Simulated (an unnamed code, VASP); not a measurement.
B3C: VASP beside the unnamed code

Contents of INCAR:

```
SYSTEM = B3C
ALGO = Normal
EDIFF = 1E-6
EDIFFG = -0.04
ENCUT = 600
GGA = PE
IBRION = 2
ISIF = 3
ISMEAR = 0
LASPH = .True.
LCHARG = .False.
LREAL = .False.
LWAVE = .False.
NELM = 60
NSW = 90
PREC = Accurate
SIGMA = 0.1
```

KPOINTS

```
k-points
0
Gamma
  12 12 2
  0 0 0
```

POSCAR

```
B3C
1.0
    2.4103921000      0.0000000000      0.0000000000
   -1.2051960500      2.0874607900      0.0000000000
    0.0000000000      0.0000000000      7.5087784500
B C
3 1
Direct
    0.0000000000      0.0000000000      0.0000000000
    0.6666666700      0.3333333300      0.7616215300
    0.6666666700      0.3333333300      0.2383784700
    0.0000000000      0.0000000000      0.5000000000
```

Input for the unnamed code:

```yaml
crystal:
  lattice:
    - [2.4103921, 0.0, 0.0]
    - [-1.20519605, 2.08746079, 0.0]
    - [0.0, 0.0, 7.50877845]
  atoms:
    - { symbol: B, position: [0.0, 0.0, 0.0] }
    - { symbol: B, position: [0.66666667, 0.33333333, 0.76162153] }
    - { symbol: B, position: [0.66666667, 0.33333333, 0.23837847] }
    - { symbol: C, position: [0.0, 0.0, 0.5] }
basis:
  ecutwfc: 420
kpoints:
  mp_grid: { grid: [12, 12, 2] }
hamiltonian:
  xc: pbe
scf:
  occupations: { method: gaussian, width: 0.1 }
  lower_state_search: "off"
output:
  forces: true
  stress: true
  eigenvalues: true
relax:
  adjacent_minimum: "off"
  f_tol: 0.04
  max_steps: 70
  cell: { stress_tol: 0.4 }
```

Change from the starting cell: species swapped into the Co3Ir type (P-6m2, No. 187).

Alike in both runs: task relaxation of cell and atoms; functional PBE; k mesh 12 × 12 × 2; occupations gaussian, width 0.1 eV; no spin polarisation.

|  | VASP | unnamed code |
| --- | --- | --- |
| version | VASP 6.6.1 | unnamed code |
| potentials or method | VASP PAW PBE potentials, release 64 (B, C) | scalar-relativistic, plane waves, PAW |
| plane-wave cutoff (eV) | 600 | 420 |
| valence electrons in the cell | 13 | 13 |

|  | VASP | unnamed code | unnamed code less VASP |
| --- | --- | --- | --- |
| gap on the k mesh at the Fermi level, each at its own relaxed structure (eV) | none | none | - |
| relaxed volume (Å³/atom) | 6.61 | 6.72 | +0.108 |
| relaxed cell length with the largest relative difference (Å) | 3.732 | 4.707 | +0.9744 |
| energy change over the relaxation (meV/atom) | -1499 | -1448 | +50.4 |

A gap of «none» marks a metal or a gap that the smearing closes. One of these differences is far larger than is usual between the two programs; its cause wasn't traced.

Caveats: the k mesh is coarse (spacing up to 0.42 Å⁻¹), so the values aren't converged; the volume moved by over 15 % (VASP).

Time and hardware:

- unnamed code: 29 s of wall time on 1 thread of an Arm Neoverse V2, started by `dft run input.yaml --threads 1 --pin off --max-ram 2560MiB --backend cpu --events-out ev --progress --plain --runs-dir out`.

Each run was timed once on a shared host, so it is rough. The unnamed code's time covers its whole relaxation, of 18 steps. The unnamed code was a development build. These times show the scale of the cost.
